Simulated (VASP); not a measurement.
Here is the system:

```
K2NiO2
1.0
   -1.96183     1.96183     6.36986
    1.96183    -1.96183     6.36986
    1.96183     1.96183    -6.36986
K Ni O
2 1 2
Direct
  0.65441   0.65441   0.00000
  0.34559   0.34559   0.00000
  0.00000   0.00000   0.00000
  0.13271   0.13271   0.00000
  0.86729   0.86729   0.00000
```

All values below come from PBEsol GGA, VASP's PBE PAW potentials (set 64) (plane waves; VASP). Numerical set-up: 400 eV cut-off, 5×5×5 Γ-centred mesh, Fermi-Dirac smearing of 0.050 eV, potentials K_sv Ni O.

At this cut-off the stress carries a Pulay error, which pulls relaxed volumes low. The run has a spin-polarised start. Other spin orders were not tried in this run.

Task: What does the run give for the cell moment, energy per atom (σ→0), pressure, largest force?

Result: 
The cell moment is 2.00 μB and the energy per atom (σ→0) is -4907 meV/atom. The pressure comes out as -2.76 GPa and the largest force is 0.129 eV/Å.

Task: Give the moment on each site (PAW-sphere projection).

Result: 
```tsv
site	moment (μB)
K1	0.00
K2	0.00
Ni3	1.21
O4	0.33
O5	0.33
```

Only differences to runs with the same potentials and settings are physical.

The structure comes from a computed database's K2NiO2 entry; how it stands against other phases isn't given here. The cell was not relaxed at this level. The k-mesh is coarse (spacing up to 0.45 per Å, 2π included), so the numbers may not be converged in it.
